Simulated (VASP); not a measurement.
Computed with PBE GGA, VASP's PBE PAW potentials (set 64) (plane waves; VASP).

A VASP calculation is set up with these files.

### POSCAR
```
PbO2(110) slab
1.0
  3.4476588339   0.0000000000   0.0000000000
  0.0000000000   7.1889432270   0.0000000000
  0.0000000000   0.0000000000  26.1564517460
O Pb
12 6
direct
  1.0000000000   0.5000000000   0.3107463435
  0.0000000000   0.0000000000   0.4469465220
  0.5000000000   0.8148519500   0.3536903299
  0.5000000000   0.1851480500   0.3536903299
  0.0000000000   0.5000000000   0.4160993545
  0.0000000000   0.5000000000   0.5839006455
  0.5000000000   0.3030101733   0.5000000000
  0.5000000000   0.6969898267   0.5000000000
  0.0000000000   0.0000000000   0.5530534780
  0.5000000000   0.8148519500   0.6463096701
  0.5000000000   0.1851480500   0.6463096701
  0.0000000000   0.5000000000   0.6892536565
  0.0000000000   0.0000000000   0.3648928853
  0.5000000000   0.5000000000   0.3590894989
  0.0000000000   0.5000000000   0.5000000000
  0.5000000000   0.0000000000   0.5000000000
  0.0000000000   0.0000000000   0.6351071147
  0.5000000000   0.5000000000   0.6409105011
```

**INCAR**
```
# general
SYSTEM   =  PbO2(110) slab
PREC     =  Normal
ENCUT    =  450
LREAL    =  Auto
LASPH    =  .True.

# electronic loop
EDIFF    =  1E-6
NELM     =  100
NELMIN   =  4
ALGO     =  Normal
LMAXMIX  =  4

# smearing
ISMEAR   =  1
SIGMA    =  0.1

# functional
GGA      =  PE

# output
LWAVE    =  .False.
LCHARG   =  .False.
LORBIT   =  11
LVHAR    =  .True.

# other
LDIPOL   =  .True.
IDIPOL   =  3
DIPOL    =  0.5 0.5 0.5
```

File KPOINTS:
```
K-points
0
Gamma
  8 4 1
0 0 0
```

POTCAR, in this order: O Pb_d (PBE.64 set). Program: vasp_std. Read from the step before: WAVECAR.

Problem. What will the output report for the number of irreducible k-points (NKPTS), largest plane-wave count, number of space-group operations, FFT grid (NGX, NGY, NGZ)?

Solution. 
```json
{
 "number of irreducible k-points (NKPTS)": "15",
 "largest_plane_wave_count": "14114",
 "number_of_space_group_operations": "8",
 "FFT grid (NGX, NGY, NGZ)": "18 × 40 × 140"
}
```

The cell is a thin slab with vacuum, built from PbO2 (rutile): (110) face.
